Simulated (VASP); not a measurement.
VASP runs on BaF2 (fluorite) share one base input (PBE GGA, plane waves, VASP's PBE PAW potentials (set 64)) and change the settings named in each case.

### INCAR
```
SYSTEM = BaF2
PREC = Accurate
ENCUT = 520
EDIFF = 1E-6
NELM = 100
ALGO = Normal
LREAL = .FALSE.
LASPH = .TRUE.
ISMEAR = 0
SIGMA = 0.05
GGA = PE
LMAXMIX = 4
LWAVE = .FALSE.
LCHARG = .FALSE.
ISIF = 2
```

### KPOINTS
```
Automatic
0
gamma
6 6 6
0 0 0
```

### POSCAR
```
BaF2
1.0
  0.0000000000   3.0367420000   3.0807170000
  3.1050970000   0.0000000000   3.0807170000
  3.1050970000   3.0367420000   0.0000000000
Ba F
1 2
direct
  0.0000000000   0.0000000000   0.0000000000
  0.2500000000   0.2500000000   0.2500000000
  0.7458980000   0.7541020000   0.7541020000
```

POTCAR, in this order: Ba_sv F (PBE.64 set). Program: vasp_std.

```tsv
change	E(σ→0) (eV/atom)	largest force (eV/Å)	gap on the mesh (eV)	−TS (eV)
base run	-5.6912	0.088	6.86	0.0000
NELECT = 23.5	-5.3047	0.069	0.00	-0.0147
NELECT = 23.9	-5.6237	0.083	0.00	-0.0054
NELECT = 23.98	-5.6782	0.087	0.00	-0.0014
NELECT = 24.02	-5.6572	0.087	0.00	-0.0004
NELECT = 24.1	-5.5149	0.084	0.00	-0.0018
NELECT = 24.5	-4.8360	0.079	0.00	-0.0006
```
 Charged cells carry a uniform compensating background. Their total energies depend on the zero chosen for the mean potential, so differences from the neutral cell are not ionization energies or electron affinities. A gap of 0.00 there means that the Fermi level lies in a partly filled band, not that the gap between valence and conduction bands has closed. Their small −TS values depend on the 6×6×6 mesh and the smearing. All runs are without spin polarization. Unless said otherwise, spin-orbit coupling is left out, though it shifts the bands of the heavy elements here.

Left out are runs that ran out of time, are held back, or changed the cell or the kind of run, fixed moments of cells without a moment, rows past the twelfth, gaps on odd meshes, pressures of charged cells and columns that move by less than the noise.

The compound is BaF2 in the fluorite structure. The cell was not relaxed at this level, it is distorted from the ideal structure.
